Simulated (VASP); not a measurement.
Consider the following.

```
HgSe
1.0
    0.00000     3.07170     3.07170
    3.07170     0.00000     3.07170
    3.07170     3.07170     0.00000
Hg Se
1 1
Cartesian
  0.00000   0.00000   0.00000
  1.53585   1.53585   1.53585
```

The numbers are results of PBEsol GGA, VASP's PBE PAW potentials (set 64) (plane waves; VASP), not measurements. Settings: 480 eV cut-off, 10×10×10 Γ-centred mesh, first-order Methfessel-Paxton smearing of 0.10 eV, potentials Hg Se.

Stress in GPa, positive for a compressed cell; the cube axes lie along x, y and z, and the ions stay on their sites.

| strain | σxx | σyy | σzz |
|---|---|---|---|
| none | 0.04 | 0.04 | 0.04 |
| εxx = -1.5 %, εyy = -1.5 % | 1.78 | 1.78 | 1.59 |
| εyy = +1.0 %, εzz = +1.0 % | -0.84 | -0.99 | -0.99 |

Problem. Fit C11 and C12 to these rows, and predict the stress for εxx = +4.0 %, εyy = +4.0 %, εzz = +4.0 %.

Solution. Least squares on Δσ_i = −C11 ε_i − C12 (ε_j + ε_k) over all components shown gives C11 = 63 GPa and C12 = 49 GPa, and so σxx, σyy, σzz = -6.41, -6.41, -6.41 GPa. The run gave -4.47, -4.47, -4.47 GPa; the difference holds the non-linear terms and numerical noise.

Left out are shears, moved atoms, failed runs and, from the fit, strains over 2.5 %.

The compound is HgSe in the zinc blende structure.
